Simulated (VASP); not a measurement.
# InHSBr₂: constrained RPA: how the levels kept from screening move one pair's Coulomb integrals

InHSBr₂, molecule in box, 5 atoms in the cell. PBE, constrained RPA for the effective Coulomb interaction; PAW potentials S_GW, In_d_GW, Br_GW, H_GW (PBE set).

Room added around the molecule (Å): 8; Target states: HOMO and LUMO; Empty bands asked for: 400; Cutoff of the response function (eV): 80.

## Input

INCAR.step1:
```
ENCUT = 420 ; PREC = Accurate
ISMEAR = -1 ; SIGMA = 0.02
LASPH = True ; EDIFF = 1E-7
GGA = PE ; ALGO = Normal
NELM = 150 ; LWAVE = True
LCHARG = False
```

INCAR.step2, as INCAR.step1 but for:
```
- NELM = 150
+ NELM = 40
+ NELMIN = 12
+ NBANDS = 417
+ LOPTICS = True
```

INCAR.step3:
```
ENCUT = 420 ; PREC = Accurate
ISMEAR = -1 ; SIGMA = 0.02
LASPH = True ; GGA = PE
ALGO = CRPA ; NBANDS = 420
ENCUTGW = 80 ; PRECFOCK = Fast
LOCALIZED_BASIS = BLOCH ; LWAVE = False
LCHARG = False ; NTARGET_STATES = 17 18
```

INCAR.step4, as INCAR.step3 but for:
```
+ NCRPA_BANDS = 17 18
```

INCAR.step5 to INCAR.step6 change the same tag again: NCRPA_BANDS = 16 17 18 19, 15 16 17 18 19 20.

KPOINTS:
```
k-points
0
Gamma
  1 1 1
```

POSCAR:
```
InHSBr2
1.0
   13.0000000000      0.0000000000      0.0000000000
    0.0000000000     12.0700000000      0.0000000000
    0.0000000000      0.0000000000      8.4700000000
S In Br H
1 1 2 1
Direct
    0.3869269200      0.6684507000      0.5275265600
    0.5080576900      0.5244904800      0.4974557300
    0.6924423100      0.5636205500      0.4903837100
    0.4517423100      0.3315493000      0.4724734400
    0.3075576900      0.5970754000      0.5223317600
```

Commands (each step's output is kept before the next begins):
```
cat potpaw_PBE.64/S_GW/POTCAR potpaw_PBE.64/In_d_GW/POTCAR potpaw_PBE.64/Br_GW/POTCAR potpaw_PBE.64/H_GW/POTCAR > POTCAR
cp INCAR.step1 INCAR
mpirun -np 4 vasp_std > vasp.out
cp INCAR.step2 INCAR
mpirun -np 4 vasp_std > vasp.out
cp INCAR.step3 INCAR
mpirun -np 4 vasp_std > vasp.out
rm WFULL*.tmp
cp INCAR.step4 INCAR
mpirun -np 4 vasp_std > vasp.out
rm WFULL*.tmp
cp INCAR.step5 INCAR
mpirun -np 4 vasp_std > vasp.out
rm WFULL*.tmp
cp INCAR.step6 INCAR
mpirun -np 4 vasp_std > vasp.out
```

## Result

- Smallest screened Coulomb mean in the table (eV): 5.46
- Largest (eV): 5.58

The same integrals with different levels kept from screening:

| Transitions left out of the screening | Number of target states | Screened Coulomb mean (eV) | Screened exchange between states (eV) | Bare exchange between states (eV) |
|---|---|---|---|---|
| nothing | 2 | 5.46 | 0.11 | 0.16 |
| HOMO and LUMO (bands 17 to 18) | 2 | 5.46 | 0.12 | 0.16 |
| HOMO-1 to LUMO+1 (bands 16 to 19) | 2 | 5.53 | 0.12 | 0.16 |
| HOMO-2 to LUMO+2 (bands 15 to 20) | 2 | 5.58 | 0.12 | 0.16 |

Target levels:

| Band | Energy (eV) | Occupation |
|---|---|---|
| 17 | -6.28 | 1.00 |
| 18 | -2.76 | 0.00 |

VASP 6.6.1 took 206 s on 4 cores (Intel Xeon 6975P-C (Granite Rapids)), a shared host.
